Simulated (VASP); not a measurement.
Here is the system:

```
CELL_PARAMETERS angstrom
      1.36983    -2.37262     0.00000
      1.36983     2.37262     0.00000
      0.00000     0.00000     4.42753
ATOMIC_POSITIONS crystal
  Re 0.33333 0.66667 0.25000
  Re 0.66667 0.33333 0.75000
```

Level of theory: LDA (Ceperley-Alder, Perdew-Zunger), VASP's LDA PAW potentials (set 64) (plane waves; VASP 6.6.1). Numerical set-up: 480 eV cut-off, 18×18×10 Γ-centred mesh, first-order Methfessel-Paxton smearing of 0.10 eV, potentials Re.

Each row applies one change to this cell, which was relaxed at other settings and keeps the small stress of the first row; at a fixed cut-off the stress holds a Pulay part, so it need not integrate to ΔE exactly. Stress is in GPa, positive when the cell is compressed.

```csv
change,ΔE (meV/atom),σxx,σyy,σzz,"largest shear component, with its sign (GPa)",largest force (eV/Å)
none,0.0,0.10,0.10,-0.73,0.00,0.000
biaxial strain of +0.5 % in the xy plane,2.0,-4.63,-4.63,-3.29,0.00,0.000
biaxial strain of -0.5 % in the xy plane,2.4,5.11,5.11,1.93,0.00,0.000
biaxial strain of +1.0 % in the xy plane,8.2,-9.16,-9.16,-5.62,0.00,0.000
biaxial strain of -1.0 % in the xy plane,9.3,10.46,10.46,4.62,0.00,0.000
biaxial strain of +1.5 % in the xy plane,18.4,-13.38,-13.38,-7.90,0.00,0.000
biaxial strain of -1.5 % in the xy plane,21.2,16.17,16.17,7.33,0.00,0.000
biaxial strain of +2.0 % in the xy plane,32.4,-17.27,-17.27,-10.23,0.00,0.000
biaxial strain of -2.0 % in the xy plane,38.2,22.27,22.27,10.04,0.00,0.000
biaxial strain of +2.5 % in the xy plane,49.9,-20.91,-20.91,-12.49,0.00,0.000
biaxial strain of -2.5 % in the xy plane,[?],[?],[?],[?],[?],[?]
biaxial strain of +3.0 % in the xy plane,70.8,-24.32,-24.32,-14.67,0.00,0.000
biaxial strain of -3.0 % in the xy plane,[?],[?],[?],[?],[?],[?]
```

Question: Fill in the missing entries.

Answer: 
- biaxial strain of -2.5 % in the xy plane, ΔE (meV/atom): 60.6
- biaxial strain of -2.5 % in the xy plane, σxx: 28.77
- biaxial strain of -2.5 % in the xy plane, σyy: 28.77
- biaxial strain of -2.5 % in the xy plane, σzz: 12.78
- biaxial strain of -2.5 % in the xy plane, largest shear component, with its sign (GPa): 0.00
- biaxial strain of -2.5 % in the xy plane, largest force (eV/Å): 0.000
- biaxial strain of -3.0 % in the xy plane, ΔE (meV/atom): 88.8
- biaxial strain of -3.0 % in the xy plane, σxx: 35.65
- biaxial strain of -3.0 % in the xy plane, σyy: 35.65
- biaxial strain of -3.0 % in the xy plane, σzz: 15.64
- biaxial strain of -3.0 % in the xy plane, largest shear component, with its sign (GPa): 0.00
- biaxial strain of -3.0 % in the xy plane, largest force (eV/Å): 0.000

Failed runs are left out, and for metals the shear rows, which the mesh's noise covers.

The compound is Re in the hcp structure.
